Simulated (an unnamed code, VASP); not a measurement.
# Cross-check of W between VASP and the unnamed code

One calculation is typed for both programs; each brings its own data sets. How far apart do they land? The cell is taken from a series of runs on this material, whose earlier steps may have relaxed, scaled, displaced or heated it; both programs get it as it stands.

Calculated with the unnamed code; plane waves, with VASP 6.6.1 beside it; PBE.

### Step 1. The structure

The cell holds 3 atoms: 3 W. Cell: a = 2.705 Å, b = 2.705 Å, c = 32.752 Å, α = 90.0°, β = 90.0°, γ = 69.3°. Vacuum lies along c.

### Step 2. The unnamed code: zone-centre phonons, PBE

The unnamed code runs on its PAW soft_1 files.

Second derivatives magnify differences that forces hide, and they need a tight electronic threshold.

File input.yaml:

```yaml
crystal:
  lattice:
    - [1.5388658068, 2.2250915075, 0.0]
    - [-1.5388658068, 2.2250915075, 0.0]
    - [0.0, 0.0, 32.7519710216]
  atoms:
    - { symbol: W, position: [0.0, 0.0, 0.1986033034] }
    - { symbol: W, position: [0.5, 0.5, 0.266792951] }
    - { symbol: W, position: [0.0, 0.0, 0.3349825986] }
  periodic: [true, true, false]
kpoints:
  mp_grid: { grid: [16, 16, 1] }
hamiltonian:
  xc: pbe
  pseudopotentials: { kind: paw, paw: { folder: soft_1 } }
scf:
  occupations: { method: methfessel_paxton, width: 0.2 }
output:
  eigenvalues: true
phonons:
  method: dfpt
```

Started as:

```bash
dft run input.yaml --threads 8 --pin off --max-ram 16384MiB --backend cpu --events-out ev --progress --plain --runs-dir out
```

Numbers of over 12 decimals in the logs are rounded to 6 here.

The log of the run:

```text
Warning: crystal.symmetry: narrowed to the stabiliser of the run's FFT grids — unitary ops 8 → 4. A phonons.method: dfpt run fills in the rows of the dynamical matrix that it does not solve by its symmetry operations, which is exact only for operations that map its FFT grids onto themselves: filled in by any other, the frequencies could depend on the order in which like atoms are typed, or, by more than the grids' own error, on where the crystal sits among the grids' points. Excluded: 4 operations. The run can therefore solve more perturbations, solve them on more k-points, or both, and cost more. [rest of the remark cut]
Engine: dft, x86_64-unknown-linux-gnu
Pseudopotentials: kind: paw
Pseudopotential: W, paw, valence charge 14, recommended cutoff 420 eV (normal), soft_1/W.paw
Functional definition: PBE
  parameter kappa = 0.804
  parameter beta = 0.066725
  exchange = pbe_x(kappa = kappa, mu = beta*pi^2/3)
  correlation = pbe_c(beta = beta)
Crystal: 3 atoms, lattice volume = 224.293 Å³
Basis set: ecut = 420 eV, 4467 PW (Γ), exchange–correlation on 40×40×450 points (8 copies of the dense FFT grid, shifted against one another)
Bands: 26, of which v1, the nominal top of the filled ones, is band 21 counted from 1 (20 counted from 0)
Symmetry: 8 space group operations
k-points: 73 of 256 (irreducible under 4 space group operations)
Non-local potential: W, projectors of the file, l = 0: 3, l = 1: 2, l = 2: 2, l = 3: 1
PAW form: soft (Blöchl's): semilocal exchange-correlation on the pseudo side does not see the compensation charge
PAW one-centre angular grid: W, 590 points (default); XC on 64 Gauss nodes
Initial density: superposition of atomic densities (neutral atoms: chi_scale 0, normalization atom)
Initial wavefunctions: pseudopotential atomic-orbital guess
Functional: x = pbe(κ = 0.804, μ = 0.219515), c = pbe(β = 0.066725)
SCF iter   1: F=—  HF=-31156.226224 eV  |F-HF|=—  |Δ(HF+E_count)|=         —  Δρ=3.20e-2  dr2=8.15e0  ethr=3.10e-3  ⟨swp⟩=13.0  Hψ=32640  notcnv=0
automatic band count: the SCF goes on with 31 bands, as 26 were too few: they end inside the smearing window of the response
preconditioner: auto → LDOS  [metal: Δε(μ)=0.027 eV  Ē_g=6.931 eV  σ=0.200 eV  W_gap=0.11  n_scr=20 (ndim 8)  ℏωp=10.5 eV  f_vac=0.718  D(μ)=3.16/eV (n_scr^D=16)  β→1.0]
SCF iter   2: F=—  HF=-31155.148118 eV  |F-HF|=—  |Δ(HF+E_count)|=    1.08e0  S|Δr|=    0.00e0  Δρ=1.84e-2  dr2=2.12e0  ethr=3.10e-3  ⟨swp⟩=4.7  Hψ=7500  notcnv=0  defer=126
SCF iter   3: F=—  HF=-31154.866274 eV  |F-HF|=—  |Δ(HF+E_count)|=   2.82e-1  S|Δr|=    0.00e0  Δρ=4.23e-3  dr2=1.41e-1  ethr=3.10e-3  ⟨swp⟩=3.9  Hψ=5992  notcnv=0  defer=127
SCF iter   4: F=—  HF=-31154.850745 eV  |F-HF|=—  |Δ(HF+E_count)|=   1.55e-2  S|Δr|=    0.00e0  Δρ=1.26e-3  dr2=5.82e-3  ethr=3.35e-4  ⟨swp⟩=3.7  Hψ=4201  notcnv=0  defer=128
SCF iter   5: F=—  HF=-31154.850824 eV  |F-HF|=—  |Δ(HF+E_count)|=   7.88e-5  S|Δr|=    0.00e0  Δρ=4.09e-4  dr2=7.86e-4  ethr=1.39e-5  ⟨swp⟩=3.9  Hψ=4844  notcnv=0  defer=128
SCF iter   6: F=—  HF=-31154.850957 eV  |F-HF|=—  |Δ(HF+E_count)|=   1.33e-4  S|Δr|=    0.00e0  Δρ=1.26e-4  dr2=9.52e-5  ethr=1.87e-6  ⟨swp⟩=3.7  Hψ=4121  notcnv=0  defer=128
SCF iter   7: F=—  HF=-31154.850962 eV  |F-HF|=—  |Δ(HF+E_count)|=   5.15e-6  S|Δr|=    0.00e0  Δρ=4.19e-5  dr2=6.01e-6  ethr=2.27e-7  ⟨swp⟩=3.5  Hψ=4099  notcnv=0  defer=128
SCF iter   8: F=—  HF=-31154.850967 eV  |F-HF|=—  |Δ(HF+E_count)|=   4.38e-6  S|Δr|=    0.00e0  Δρ=8.81e-6  dr2=1.33e-7  ethr=1.43e-8  ⟨swp⟩=4.2  Hψ=4985  notcnv=0  defer=128
SCF iter   9: F=—  HF=-31154.850947 eV  |F-HF|=—  |Δ(HF+E_count)|=   1.94e-5  S|Δr|=    0.00e0  Δρ=1.76e-6  dr2=5.94e-9  ethr=3.17e-10  ⟨swp⟩=4.2  Hψ=5463  notcnv=0  defer=128
SCF iter  10: F=—  HF=-31154.850948 eV  |F-HF|=—  |Δ(HF+E_count)|=   4.19e-8  S|Δr|=    0.00e0  Δρ=4.08e-7  dr2=2.33e-10  ethr=1.41e-11  ⟨swp⟩=4.3  Hψ=5298  notcnv=0  defer=128
SCF iter  11: F=—  HF=-31154.850948 eV  |F-HF|=—  |Δ(HF+E_count)|=   5.31e-9  S|Δr|=    0.00e0  Δρ=9.88e-8  dr2=5.02e-11  ethr=1.00e-12  ⟨swp⟩=4.2  Hψ=4986  notcnv=0  defer=128
SCF iter  12: F=-31154.850948 eV  HF=-31154.850948 eV  |F-HF|=8.73e-11  |Δ(HF+E_count)|=  6.29e-10  S|Δr|=    0.00e0  Δρ=2.09e-8  dr2=1.54e-12  ethr=1.00e-12  ⟨swp⟩=25.1  Hψ=21339  notcnv=0
SCF 1 converged in 12 iterations: F = -31154.850948 eV  dr2 = 1.54e-12
  greatest PAW one-centre occupation: 0.999 electrons in one spin orbital (limit 2), on the W atom at site 1 (counted from 0), in its partial waves of l = 0
DFPT response loops at Γ: preconditioner auto → none (partly filled bands, converged f_vac=0.721); β = 0.50; Broyden in place of MSR1
SCF converged after 12 iterations
Stability not checked: this state was not tested for a lower state beside it, because cold or Methfessel-Paxton smearing, or corrected tetrahedra, fill the levels in a way that the test cannot read (fill_not_monotonic; see scf.lower_state_search)
Free energy (F): -31154.850948 eV
Harris-Foulkes:  -31154.850948 eV  (|F-HF|=8.73e-11)
Internal energy: -31154.846578 eV  (E = F + TS)
E sigma→0 (E₀):  -31154.849855 eV
Entropy (-TS):   -0.004370 eV (-1.457 meV/atom)
Fermi energy:    -4.911020 eV
Step filling:    the computed levels leave a gap of 0.0169 eV = 0.1 smearing widths at the electron count; against every level under it full and every level over it empty, smearing changes F+E_penalty+E_count by +0.023 meV and its σ→0 estimate by +1.116 meV
--- Per-component energies (eV) ---
  E_band       = -1388.816635
  E_kinetic    = 1262.847638
  E_local      = -142057.239351  (includes V_loc(G=0)·N_el)
  E_nonlocal   = -74.934566
  E_hartree    = 70329.239027
  E_xc         = -800.255601
  E_vxc        = -690.162917  (∫ρ·V_xc dr)
  E_paw        = -25733.720163  (= ΣΔE_a)
  E_vpaw       = -487.806115  (= ΣTr[D̂ρ^β])
  E_aug_tail   = 0.000442  (compensation charges beyond the density's cutoff)
  E_ewald      = 65919.215997
  E_smearing   = -0.004370  (= −TS)
  E_closure    = 0.000000  (closes the sum)
  Σ components = -31154.850948   (vs F -31154.850948, Δ=0.00e0)
--- Band table (eV; the first three rows and the last of 73) ---
  k-point 0: bands = [... 17 lower, -6.5985, -6.3477, -6.2758, -5.6437, -5.0681, -4.3860, -3.2485, -2.9556, ... 6 higher]
  k-point 1: bands = [... 17 lower, -6.7016, -6.3819, -6.2024, -5.7474, -5.0009, -4.5809, -3.2917, -3.0470, ... 6 higher]
  k-point 2: bands = [... 17 lower, -6.8891, -6.5809, -6.1660, -5.6944, -5.2463, -4.5884, -3.3137, -3.1656, ... 6 higher]
  k-point 72: bands = [... 17 lower, -7.3791, -4.7363, -4.6955, -4.1867, -3.7507, -2.5045, -1.5907, -1.3976, ... 6 higher]
  ° read free of the cell's end (the report's vacuum.weakly_bound_levels)
--- Phonons (Γ-DFPT): 9 representative perturbations + reference, on 73 of 256 k-points (Σ response iterations 36) ---
  ASR residual: 1.187e-4 → 0.000e0 eV/Å²; symmetrization residual: 1.674e-5 eV/Å²
  The last average, over the group as it would stand without the narrowing to the FFT grids, took up to 2.701e-6 eV/Å² of the zone centre's force constants
  ASR residual per site (eV/Å²): 5.03e-5 1.19e-4 5.43e-5
  Γ frequencies (cm⁻¹): 0.00 0.00 0.00 56.97 60.51 113.47 114.58 117.18 188.04
  non-analytic LO–TO correction: not included (Born effective charges unavailable; polar crystals: no LO–TO splitting at Γ)
```

Wall time 51 s (8 threads of AMD EPYC 7B13 (Zen 3), shared host); peak memory 1.7 GiB.

The column dr2 measures how far the density is from self-consistency, as an energy; F and HF (Harris–Foulkes) agree once it is small.

[end of part 1 of 2]

[Lines on the potential files, build, host, timing and source positions are cut from VASP's logs without a mark.]

[Logs are printed without paths, hosts, clocks, repeated set-up lines and the standing remarks that a program may print on its own settings, such as how far it seeks lower states.]

[Hosts, paths, dates, database ids (printed as entryN), source tags and the programs' standing remarks are cut or masked in the printed files.]

[VASP runs that did not converge can be left out without a line of their own.]
